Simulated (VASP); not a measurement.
OSZICAR of a VASP run on HfS$_{2}$ (1T layered):

OSZICAR:
```
       N       E                     dE             d eps       ncg     rms          rms(c)
DAV:   1     0.906630701145E+02    0.90663E+02   -0.11197E+04  2160   0.130E+03
DAV:   2    -0.188110167260E+02   -0.10947E+03   -0.10760E+03  2783   0.265E+02
DAV:   3    -0.234044274564E+02   -0.45934E+01   -0.45851E+01  2917   0.479E+01
DAV:   4    -0.234473351177E+02   -0.42908E-01   -0.42899E-01  2896   0.557E+00
DAV:   5    -0.234480461828E+02   -0.71107E-03   -0.71102E-03  2988   0.651E-01    0.619E+01
DAV:   6    -0.222109606349E+02    0.12371E+01   -0.40254E+00  2671   0.105E+01    0.428E+01
DAV:   7    -0.221722925182E+02    0.38668E-01   -0.17117E+00  2944   0.843E+00    0.358E+00
DAV:   8    -0.221144846498E+02    0.57808E-01   -0.27124E-01  2657   0.359E+00    0.212E+00
DAV:   9    -0.221092696746E+02    0.52150E-02   -0.41383E-02  2952   0.124E+00    0.518E-01
DAV:  10    -0.221094550120E+02   -0.18534E-03   -0.22987E-03  2706   0.330E-01    0.288E-01
DAV:  11    -0.221095179076E+02   -0.62896E-04   -0.68712E-04  2993   0.167E-01    0.260E-01
DAV:  12    -0.221094722402E+02    0.45667E-04   -0.18589E-04  2769   0.857E-02    0.498E-02
DAV:  13    -0.221094727537E+02   -0.51344E-06   -0.12488E-05  2979   0.240E-02    0.146E-02
DAV:  14    -0.221094729506E+02   -0.19692E-06   -0.59349E-07  1927   0.543E-03
   1 F= -.15601113E+02 E0= -.15601200E+02  d E =-.156011E+02
```

Question: Which electronic solver shows in the log?

Answer: It is blocked Davidson (ALGO = Normal, or the opening steps of other solvers). The INCAR had ALGO = Normal.

Question: Can the final energy be trusted as converged?

Answer: The calculation finished and met its thresholds. It stopped with EDIFF = 1E-6, NELM = 100, NSW = 40 and EDIFFG = -0.02 after 1 ionic step (PBE GGA, plane waves, VASP's PBE PAW potentials (set 64)). Without a dispersion term in the relaxation, distances and binding between the weakly bound layers, chains or molecules are unreliable, and so is what depends on them.

The compound is HfS2 in the 1T layered structure. This run is itself a relaxation under an external pressure of 20 GPa (PSTRESS = 200), so F in the last line is the enthalpy, with the PV term added to the energy of the last electronic step.
